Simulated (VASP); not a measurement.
These are PBEsol GGA, VASP's PBE PAW potentials (set 64) (plane waves; VASP 6.6.1) values and carry that method's errors.

VASP ran on this input.

**INCAR**
```
! general
SYSTEM  = TmTe
PREC    = Accurate
ENCUT   = 480
LREAL   = .FALSE.
LASPH   = .TRUE.

! electronic loop
EDIFF   = 1E-7
NELM    = 100
ALGO    = Normal
LMAXMIX = 6

! smearing
ISMEAR  = 1
SIGMA   = 0.1

! functional
GGA     = PS

! ions
IBRION  = 2
NSW     = 30
ISIF    = 2
EDIFFG  = -0.01

! output
LWAVE   = .FALSE.
LCHARG  = .FALSE.
```

File KPOINTS:
```
Automatic mesh
0
Gamma
10 10 10
0 0 0
```

File POSCAR:
```
TmTe
1.0
  0.0000000000   3.0038172781   3.0038172781
  2.9963264619   0.0074908162   2.9963264619
  2.9963264619   2.9963264619   0.0074908162
Tm Te
1 1
Cart
  2.9963264619   3.0038172781   3.0038172781
  0.0000000000   0.0000000000   0.0000000000
```

POTCAR, in this order: Tm_3 Te (PBE.64 set). Program: vasp_std.

Output of the run:

### OSZICAR
```
       N       E                     dE             d eps       ncg     rms          rms(c)
DAV:   1     0.509091359625E+02    0.50909E+02   -0.59592E+03  3778   0.109E+03
DAV:   2    -0.641851933831E+01   -0.57328E+02   -0.53893E+02  4680   0.284E+02
DAV:   3    -0.107191036352E+02   -0.43006E+01   -0.39778E+01  5799   0.487E+01
DAV:   4    -0.108808245215E+02   -0.16172E+00   -0.15574E+00  5894   0.766E+00
DAV:   5    -0.108853781430E+02   -0.45536E-02   -0.45065E-02  5533   0.109E+00    0.187E+01
DAV:   6    -0.108645405953E+02    0.20838E-01   -0.91969E-02  6149   0.269E+00    0.115E+01
DAV:   7    -0.108792723378E+02   -0.14732E-01   -0.62877E-02  6084   0.259E+00    0.374E-01
DAV:   8    -0.108764620169E+02    0.28103E-02   -0.14801E-02  6058   0.989E-01    0.807E-02
DAV:   9    -0.108764705666E+02   -0.85497E-05   -0.37702E-04  4718   0.160E-01    0.529E-02
DAV:  10    -0.108764690175E+02    0.15491E-05   -0.27863E-05  5920   0.474E-02    0.226E-02
DAV:  11    -0.108764684022E+02    0.61530E-06   -0.46214E-06  6120   0.174E-02    0.134E-02
DAV:  12    -0.108764679698E+02    0.43243E-06   -0.58203E-07  6056   0.719E-03    0.140E-03
DAV:  13    -0.108764679509E+02    0.18918E-07   -0.17727E-08  3003   0.123E-03
   1 F= -.10876468E+02 E0= -.10876487E+02  d E =-.108765E+02
```

OUTCAR:
```
------------------------ aborting loop because EDIFF is reached ----------------------------------------
  FORCE on cell =-STRESS in cart. coord.  units (eV):
  Direction    XX          YY          ZZ          XY          YZ          ZX
  --------------------------------------------------------------------------------------
  Total       -0.0027242     -0.0047795     -0.0047795      0.0000000     -0.0084734      0.0000000
  in kB       -0.0811261     -0.1423294     -0.1423294      0.0000000     -0.2523339      0.0000000
  external PRESSURE =      -0.1219283 kB  Pullay stress =       0.0000000 kB
  volume of cell :       53.80
      direct lattice vectors                 reciprocal lattice vectors
     0.000000000  3.003817278  3.003817278    -0.166871002  0.166454865  0.166454865
     2.996326462  0.007490816  2.996326462     0.166871002 -0.167289225  0.167289225
     2.996326462  2.996326462  0.007490816     0.166871002  0.167289225 -0.167289225
  FREE ENERGIE OF THE ION-ELECTRON SYSTEM (eV)
  ---------------------------------------------------
  free  energy   TOTEN  =       -10.8764679509 eV

  energy  without entropy=      -10.8765250056  energy(sigma->0) =      -10.87648697

 reached required accuracy - stopping structural energy minimisation
```
(Selected blocks of OUTCAR.)

The 4f electrons are frozen in the core of the lanthanide potential, so 4f levels, which can set the real gap, and their magnetism are missing.

The structure comes from a computed database's TmTe entry (Fm-3m); how it stands against other phases isn't given here. This cell was strained or had an atom moved on purpose. The electron count is odd and the run is not spin-polarised, which forces a metal.
